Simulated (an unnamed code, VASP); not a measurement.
## ZrN (ZrN strained to the junction's net) in two plane-wave programs

Aim: how closely do two programs agree when they are given the same cell, functional and k mesh? The cell is generated by rule, not measured, and may not be a known phase. The structure shown is the end of the unnamed-code relaxation below.

Method: plane waves, with VASP 6.6.1 beside it; PBE, in the unnamed code.

### Step 1. Set-up

Symmetry: R-3m, No. 166, trigonal system. Conventional cell: a = 3.125 Å, b = 3.125 Å, c = 8.215 Å, α = 90.00°, β = 90.00°, γ = 120.00°. Nearest to Zr lie 6 N at 2.26 Å. Nearest to N lie 6 Zr at 2.26 Å. Farther neighbours and most contacts between anions are not listed.

### Step 2. The unnamed code: relaxation, PBE

The unnamed code runs on its default PAW (the set named soft_2) files.

This run makes the geometry at which the two programs are then compared.

input.yaml reads:

```yaml
crystal:
  lattice:
    - [3.125, 0.0, 0.0]
    - [-1.5625, 2.7063293868, 0.0]
    - [0.0, 0.0, 8.1863785029]
  atoms:
    - { symbol: Zr, position: [0.0, 0.0, 0.0] }
    - { symbol: "N", position: [0.3333333333, 0.6666666667, 0.1666666667] }
    - { symbol: Zr, position: [0.6666666667, 0.3333333333, 0.3333333333] }
    - { symbol: "N", position: [0.0, 0.0, 0.5] }
    - { symbol: Zr, position: [0.3333333333, 0.6666666667, 0.6666666667] }
    - { symbol: "N", position: [0.6666666667, 0.3333333333, 0.8333333333] }
kpoints:
  mp_grid: { grid: [12, 12, 4] }
scf:
  occupations: { method: fermi_dirac, width: 0.1 }
  max_iter: 150
hamiltonian:
  xc: pbe
relax:
  f_tol: 0.01
  max_steps: 40
  cell: { fix: [a, b, angles] }
```

Command:

```
$ dft run input.yaml --threads 8 --pin off --max-ram 24576MiB --backend cpu --events-out ev --progress --plain --runs-dir out
```

Numbers of over 12 decimals in the logs are rounded to 6 here.

What it wrote:

```text
Engine: dft, aarch64-unknown-linux-gnu
Pseudopotentials: kind: paw
Pseudopotential: Zr, paw, valence charge 12, recommended cutoff 420 eV (normal), Zr.paw
Pseudopotential: N, paw, valence charge 5, recommended cutoff 420 eV (normal), N.paw
Functional definition: PBE
  parameter kappa = 0.804
  parameter beta = 0.066725
  exchange = pbe_x(kappa = kappa, mu = beta*pi^2/3)
  correlation = pbe_c(beta = beta)
Crystal: 6 atoms, lattice volume = 69.234 Å³
Basis set: ecut = 420 eV, 1359 PW (Γ), exchange–correlation on 48×48×120 points (8 copies of the dense FFT grid, shifted against one another)
Bands: 32, of which v1, the nominal top of the filled ones, is band 26 counted from 1 (25 counted from 0)
Symmetry: 36 space group operations
Space group: R-3m (ITA 166), of the structure as read, at distance tolerance 4.1e-5 Å
k-points: 69 of 576
Non-local potential: Zr, projectors of the file, l = 0: 3, l = 1: 2, l = 2: 2, l = 3: 2
Non-local potential: N, projectors of the file, l = 0: 2, l = 1: 2, l = 2: 1
PAW form: soft (Blöchl's): semilocal exchange-correlation on the pseudo side does not see the compensation charge
PAW one-centre angular grid: Zr, 590 points (default); XC on 64 Gauss nodes
PAW one-centre angular grid: N, 110 points (default); XC on 64 Gauss nodes
Initial density: superposition of atomic densities (neutral atoms: chi_scale 0, normalization atom), corrected by the library's trained network
Initial wavefunctions: pseudopotential atomic-orbital guess
Functional: x = pbe(κ = 0.804, μ = 0.219515), c = pbe(β = 0.066725)
SCF iter   1: F=—  HF=-13713.652654 eV  |F-HF|=—  |Δ(HF+E_count)|=         —  Δρ=1.90e-3  dr2=2.28e-3  ethr=1.77e-3  ⟨swp⟩=4.7  Hψ=8555  notcnv=0
preconditioner: auto → Kerker (q_TF=auto, 2.593 Å⁻¹)  [metal: Δε(μ)=0.020 eV  Ē_g=17.574 eV  σ=0.100 eV  W_gap=0.05  n_scr=24 (ndim 8)  ℏωp=29.9 eV  f_vac=0.000  D(μ)=1.77/eV (n_scr^D=4)]
SCF iter   2: F=—  HF=-13713.650627 eV  |F-HF|=—  |Δ(HF+E_count)|=   2.03e-3  Δρ=8.19e-4  dr2=3.14e-4  ethr=4.47e-6  ⟨swp⟩=2.0  Hψ=4490  notcnv=0
SCF iter   3: F=—  HF=-13713.650643 eV  |F-HF|=—  |Δ(HF+E_count)|=   1.60e-5  Δρ=3.37e-4  dr2=6.87e-5  ethr=6.15e-7  ⟨swp⟩=2.1  Hψ=2886  notcnv=0
SCF iter   4: F=—  HF=-13713.650660 eV  |F-HF|=—  |Δ(HF+E_count)|=   1.71e-5  Δρ=5.76e-5  dr2=2.03e-6  ethr=1.35e-7  ⟨swp⟩=3.0  Hψ=4099  notcnv=0
SCF iter   5: F=—  HF=-13713.650660 eV  |F-HF|=—  |Δ(HF+E_count)|=   1.82e-7  Δρ=1.39e-5  dr2=1.23e-7  ethr=3.98e-9  ⟨swp⟩=2.2  Hψ=3009  notcnv=0
SCF iter   6: F=-13713.650660 eV  HF=-13713.650660 eV  |F-HF|=5.11e-10  |Δ(HF+E_count)|=   1.08e-8  Δρ=3.01e-6  dr2=3.29e-9  ethr=1.96e-10  ⟨swp⟩=4.0  Hψ=6915  notcnv=0
SCF 1 converged in 6 iterations: F = -13713.650660 eV  dr2 = 3.29e-9
  greatest PAW one-centre occupation: 0.996 electrons in one spin orbital (limit 2), on the Zr atom at site 4 (counted from 0), in its partial waves of l = 0
relax step   1: F+E_penalty+E_count = -13713.65066016 eV  Δ(F+E_penalty+E_count) = +0.000e0 eV  max|allowed force component| = 2.174e-27 eV/Å  Δτ_max = 0.0000 Å  P = +13.758 GPa  Ω = 69.234 Å³  fix = [a, b, alpha, beta, gamma]  reactions: a +19.795, b +19.795 GPa  (6 SCF iters, dr2 threshold 1.00e-7 eV, accepted)
[...]
relax step   2: F+E_penalty+E_count = -13713.65004519 eV  Δ(F+E_penalty+E_count) = +6.150e-4 eV  max|allowed force component| = 5.401e-26 eV/Å  Δτ_max = 0.0000 Å  P = +11.847 GPa  Ω = 69.670 Å³  energy of the carried Pulay correction = -1.002e-3 eV  fix = [a, b, alpha, beta, gamma]  reactions: a +18.465, b +18.465 GPa  (4 SCF iters, dr2 threshold 6.00e-7 eV, accepted)
[...]
relax step   3: F+E_penalty+E_count = -13713.65135616 eV  Δ(F+E_penalty+E_count) = -1.311e-3 eV  max|allowed force component| = 5.820e-26 eV/Å  Δτ_max = 0.0000 Å  P = +12.703 GPa  Ω = 69.473 Å³  energy of the carried Pulay correction = -5.505e-4 eV  fix = [a, b, alpha, beta, gamma]  reactions: a +19.058, b +19.058 GPa  (4 SCF iters, dr2 threshold 6.00e-7 eV, accepted)
[...]
relax step   4: F+E_penalty+E_count = -13713.65196001 eV  Δ(F+E_penalty+E_count) = -6.038e-4 eV  max|allowed force component| = 2.792e-28 eV/Å  Δτ_max = 0.0000 Å  P = +12.715 GPa  Ω = 69.473 Å³  fix = [a, b, alpha, beta, gamma]  reactions: a +19.065, b +19.065 GPa  stress off target by 1.39e-2 GPa on what of the cell is left free  SCF on the basis re-selected at this cell (its energy is not comparable with the rows above)  (5 SCF iters)
basis re-selected at this cell: Δ(F+E_penalty+E_count) = -6.038e-4 eV, ΔP = +0.012 GPa vs the last step (what re-selecting the basis moved, of the pressure what is left beyond the Pulay correction that the steps carried, after the strain that the cell walked since its last selection, with what the two solves' SCF thresholds leave and, on support functions, any second-order correction that the steps lacked; it is no m [...]
SCF converged after 5 iterations
Free energy (F): -13713.651960 eV
Harris-Foulkes:  -13713.651960 eV  (|F-HF|=3.64e-12)
Internal energy: -13713.593190 eV  (E = F + TS)
E sigma→0 (E₀):  -13713.622575 eV
Entropy (-TS):   -0.058770 eV (-9.795 meV/atom)
Fermi energy:    18.382729 eV
--- Per-component energies (eV) ---
  E_band       = -39.854783
  E_kinetic    = 1411.655884
  E_local      = -1798.471788  (includes V_loc(G=0)·N_el)
  E_nonlocal   = 370.009300
  E_hartree    = 544.220118
  E_xc         = -675.476916
  E_vxc        = -815.843739  (∫ρ·V_xc dr)
  E_paw        = -9241.950263  (= ΣΔE_a)
  E_vpaw       = -295.645010  (= ΣTr[D̂ρ^β])
  E_aug_tail   = 0.000342  (compensation charges beyond the density's cutoff)
  E_ewald      = -4323.579867
  E_smearing   = -0.058770  (= −TS)
  E_closure    = 0.000000  (closes the sum)
  Σ components = -13713.651960   (vs F -13713.651960, Δ=0.00e0)
--- Forces (eV/Å), atoms counted from 1 ---
  atom   1  Zr     0.00000000    -0.00000000     0.00000000
  atom   2  N      0.00000000    -0.00000000     0.00000000
  atom   3  Zr    -0.00000000    -0.00000000     0.00000000
  atom   4  N     -0.00000000    -0.00000000     0.00000000
  atom   5  Zr     0.00000000     0.00000000     0.00000000
  atom   6  N     -0.00000000     0.00000000     0.00000000
  max |Σ_I F_I| component: 6.06e-28 eV/Å
--- Stress (GPa, compression-positive) ---
       19.065030       0.000000      -0.000000
       -0.000000      19.065030       0.000000
       -0.000000       0.000000       0.013922
  P = ⅓ Tr σ = 12.7147 GPa (127.147 kbar)
--- Relaxed structure (3 steps of the walk, 3 accepted, 1 SCFs on fresh bases) ---
  F+E_penalty+E_count = -13713.65196001 eV   max|allowed force component| = 2.792e-28 eV/Å   (the final SCF, on the basis selected at the relaxed cell)
  cell:  # Å, volume = 69.4731 Å³
    - [3.125000, 0, 0]
    - [-1.562500, 2.706329, 0]
    - [0, 0, 8.214592]
  atoms:
    - { symbol: Zr, position: [0, 0, 0] }
    - { symbol: N, position: [0.333333, 0.666667, 0.166667] }
    - { symbol: Zr, position: [0.666667, 0.333333, 0.333333] }
    - { symbol: N, position: [0, 0, 0.5] }
    - { symbol: Zr, position: [0.333333, 0.666667, 0.666667] }
    - { symbol: N, position: [0.666667, 0.333333, 0.833333] }
```

It took 3.3 s on 8 threads of Arm Neoverse V2, shared host; peak memory 0.52 GiB.

### Step 3. VASP: single point, PBE

The same cell, functional, mesh and smearing now go to VASP, with its own data sets.

Lines of VASP's logs that name or quote its potential files are left out.

INCAR reads:

```
SYSTEM = ZrN
PREC = Accurate
ENCUT = 600
EDIFF = 1E-06
NELM = 120
ISMEAR = -1
SIGMA = 0.1
LREAL = .FALSE.
ALGO = Normal
GGA = PE
NBANDS = 31
LASPH = .TRUE.
LORBIT = 11
LWAVE = .FALSE.
LCHARG = .FALSE.
ISIF = 2
GGA_COMPAT = .FALSE.
KPAR = 2
```

POSCAR reads:

```
ZrN
1.0
    3.1250000000      0.0000000000      0.0000000000
   -1.5625000000      2.7063293868      0.0000000000
    0.0000000000      0.0000000000      8.2145922176
Zr N
3 3
Direct
    0.0000000000      0.0000000000      0.0000000000
    0.6666666667      0.3333333333      0.3333333333
    0.3333333333      0.6666666667      0.6666666667
    0.3333333333      0.6666666667      0.1666666667
    0.0000000000      0.0000000000      0.5000000000
    0.6666666667      0.3333333333      0.8333333333
```

KPOINTS reads:

```
Automatic mesh
0
Gamma
12 12 4
0 0 0
```

Potentials, in the order of the species: Zr_sv and N (PBE family, release 64).

Command:

```
$ mpirun -np 2 vasp_std
```

What it wrote:

```text
[banner, memory and clock lines left out]
running    2 mpi-ranks, on    1 nodes
 distrk:  each k-point on    1 cores,    2 groups
 distr:  one band on    1 cores,    1 groups

 POSCAR found type information on POSCAR ZrN
 POSCAR found :  2 types and       6 ions
 LDA part: xc-table for (Slater+PW92), standard interpolation
 POSCAR, INCAR and KPOINTS ok, starting setup
 FFT: planning ... GRIDC
 FFT: planning ... GRID_SOFT
 FFT: planning ... GRID
 WAVECAR not read
 entering main loop
       N       E                     dE             d eps       ncg     rms          rms(c)
DAV:   1     0.543547770239E+03    0.54355E+03   -0.30821E+04  4278   0.188E+03
DAV:   2    -0.251107284026E+02   -0.56866E+03   -0.55523E+03  5088   0.504E+02
DAV:   3    -0.689101972118E+02   -0.43799E+02   -0.43411E+02  6692   0.125E+02
DAV:   4    -0.711290367822E+02   -0.22188E+01   -0.22147E+01  6353   0.236E+01
DAV:   5    -0.711762824993E+02   -0.47246E-01   -0.47235E-01  5899   0.355E+00    0.407E+01
DAV:   6    -0.608513853940E+02    0.10325E+02   -0.63053E+01  4944   0.408E+01    0.176E+01
DAV:   7    -0.608525079430E+02   -0.11225E-02   -0.55048E+00  6735   0.108E+01    0.988E+00
DAV:   8    -0.608388924762E+02    0.13615E-01   -0.28757E-01  5116   0.368E+00    0.984E-01
DAV:   9    -0.608294429899E+02    0.94495E-02   -0.12423E-01  5898   0.148E+00    0.691E-01
DAV:  10    -0.608288142523E+02    0.62874E-03   -0.16438E-02  5389   0.870E-01    0.189E-01
DAV:  11    -0.608288832562E+02   -0.69004E-04   -0.65716E-04  6526   0.195E-01    0.466E-02
DAV:  12    -0.608288589575E+02    0.24299E-04   -0.57485E-05  5788   0.450E-02    0.137E-02
DAV:  13    -0.608288591686E+02   -0.21115E-06   -0.28844E-06  4360   0.116E-02
   1 F= -.60828859E+02 E0= -.60799481E+02  d E =-.587562E-01
```

Parts of OUTCAR (step 3):

```text
ion  position               nearest neighbor table
   1  0.000  0.000  0.000-   4 2.26   6 2.26   4 2.26   6 2.26   6 2.26   4 2.26   2 3.28   3 3.28
                             3 3.28   2 3.28   3 3.28   2 3.28
   2  0.667  0.333  0.333-   4 2.26   4 2.26   4 2.26   5 2.26   5 2.26   5 2.26   1 3.28   1 3.28
                             1 3.28   3 3.28   3 3.28   3 3.28
   3  0.333  0.667  0.667-   6 2.26   6 2.26   6 2.26   5 2.26   5 2.26   5 2.26   1 3.28   1 3.28
                             1 3.28   2 3.28   2 3.28   2 3.28
   4  0.333  0.667  0.167-   2 2.26   2 2.26   2 2.26   1 2.26   1 2.26   1 2.26
   5  0.000  0.000  0.500-   2 2.26   3 2.26   3 2.26   2 2.26   2 2.26   3 2.26
   6  0.667  0.333  0.833-   3 2.26   3 2.26   3 2.26   1 2.26   1 2.26   1 2.26

  LATTYP: Found a hexagonal cell.
 ALAT       =     3.1250000000
 C/A-ratio  =     2.6286695096

 Subroutine GETGRP returns: Found 12 space group operations
 (whereof 12 operations were pure point group operations)

The static configuration has the point symmetry D_3d.

 Found     69 irreducible k-points:

   k-points           NKPTS =     69   k-points in BZ     NKDIM =     69   number of bands    NBANDS=     31

   dimension x,y,z NGX =    28 NGY =   28 NGZ =   70
   dimension x,y,z NGXF=    56 NGYF=   56 NGZF=  140

   ENCUT  =  600.0 eV  44.10 Ry    6.64 a.u.   6.24  6.24 16.41*2*pi/ulx,y,z

   NELECT =      51.0000    total number of electrons

 k-points in reciprocal lattice and weights: Automatic mesh
   0.00000000  0.00000000  0.00000000       0.002
   0.08333333  0.00000000  0.00000000       0.010
   0.16666667  0.00000000  0.00000000       0.010
   0.25000000  0.00000000  0.00000000       0.010
   0.33333333  0.00000000  0.00000000       0.010
   0.41666667  0.00000000  0.00000000       0.010
   0.50000000  0.00000000  0.00000000       0.005
   0.08333333  0.08333333  0.00000000       0.010
   0.16666667  0.08333333  0.00000000       0.021
[...]
0.33333333  0.25000000  0.50000000       0.021
   0.33333333  0.33333333  0.50000000       0.003

 average (electrostatic) potential at core
       1 -71.6640       2 -71.6640       3 -71.6640       4 -57.0434       5 -57.0434
       6 -57.0434

 E-fermi :  12.4357

 k-point     1 :       0.0000    0.0000    0.0000
  band No.  band energies     occupation
    ...
     23       9.9348      2.00000
     24       9.9348      2.00000
     25      11.3701      1.99995
     26      12.3393      1.44783
     27      12.3393      1.44783
     28      13.8938      0.00000
     29      13.8938      0.00000
     30      14.2446      0.00000
     31      14.2450      0.00000

 k-point     2 :       0.0833    0.0000    0.0000
  band No.  band energies     occupation
    ...
     22       9.1031      2.00000
     23       9.4061      2.00000
     24       9.6630      2.00000
     25      11.5573      1.99969
     26      12.3835      1.25513
     27      12.6083      0.30232
     28      13.1547      0.00151
     29      13.7449      0.00000
     30      14.1591      0.00000
     31      14.5596      0.00000

 k-point     3 :       0.1667    0.0000    0.0000
  band No.  band energies     occupation
    ...
     22       8.1557      2.00000
     23       8.6356      2.00000
     24       9.0898      2.00000
     25      11.7788      1.99720
     26      12.0609      1.95397
     27      12.7280      0.10205
     28      13.2842      0.00041
     29      13.9595      0.00000
     30      14.1552      0.00000
     31      15.2460      0.00000

  Total        8.3444123      8.3444123      0.0936010      0.0000000      0.0000000      0.0000000
  in kB      192.4374769    192.4374768      2.1586114      0.0000000      0.0000000      0.0000000
  external PRESSURE =     129.0111884 kB  Pullay stress =       0.0000000 kB

  energy-cutoff  :      600.00
  volume of cell :       69.47
      direct lattice vectors                 reciprocal lattice vectors
     3.125000000  0.000000000  0.000000000     0.320000000  0.184752086  0.000000000
    -1.562500000  2.706329387  0.000000000     0.000000000  0.369504172  0.000000000
     0.000000000  0.000000000  8.214592218     0.000000000  0.000000000  0.121734588

 POSITION                                       TOTAL-FORCE (eV/Angst)
 -----------------------------------------------------------------------------------
      0.00000      0.00000      0.00000        -0.000000      0.000000      0.000000
      1.56250      0.90211      2.73820         0.000000      0.000000      0.000000
     -0.00000      1.80422      5.47639         0.000000     -0.000000     -0.000000
     -0.00000      1.80422      1.36910        -0.000000      0.000000     -0.000000
      0.00000      0.00000      4.10730        -0.000000      0.000000      0.000000
      1.56250      0.90211      6.84549        -0.000000      0.000000      0.000000
 -----------------------------------------------------------------------------------
    total drift:                               -0.000000      0.000000      0.000000

  FREE ENERGIE OF THE ION-ELECTRON SYSTEM (eV)
  ---------------------------------------------------
  free  energy   TOTEN  =       -60.8288591686 eV

  energy  without entropy=      -60.7701029505  energy(sigma->0) =      -60.79948106

 total charge
# of ion       s       p       d       tot
------------------------------------------
    1        2.170   6.042   1.725   9.937
    2        2.170   6.042   1.725   9.937
    3        2.170   6.042   1.725   9.937
    4        1.243   2.491   0.000   3.734
    5        1.243   2.491   0.000   3.734
    6        1.243   2.491   0.000   3.734
--------------------------------------------------
tot         10.238  25.598   5.176  41.012

[... 3 further parts left out ...]
```

The run ends at a pressure of 12.90 GPa.

### Step 4. Comparison

Known differences besides the potentials themselves: the cutoff is 420 eV in the unnamed code and 600 eV in VASP; the unnamed code's pressure holds a Pulay correction, VASP's none. Total energies have different zeros and are not compared.

Compared:

```tsv
quantity	unnamed code	VASP	difference
pressure (GPa)	12.71	12.90	-0.19
```

### Step 5. Results

| Item | Value |
| --- | --- |
| difference in pressure (single point, PBE) | -0.19 GPa |

In words: The difference in pressure is -0.19 GPa (single point, PBE), within the 1 GPa picked in this series as the mark of a large difference. How closely two codes agree says nothing of how well the functional describes the real material.

[Lines on the potential files, build, host, timing and source positions are cut from VASP's logs without a mark.]

[Logs are printed without paths, hosts, clocks, repeated set-up lines and the standing remarks that a program may print on its own settings, such as how far it seeks lower states.]

[Hosts, paths, dates, database ids (printed as entryN), source tags and the programs' standing remarks are cut or masked in the printed files.]

[VASP runs that did not converge can be left out without a line of their own.]
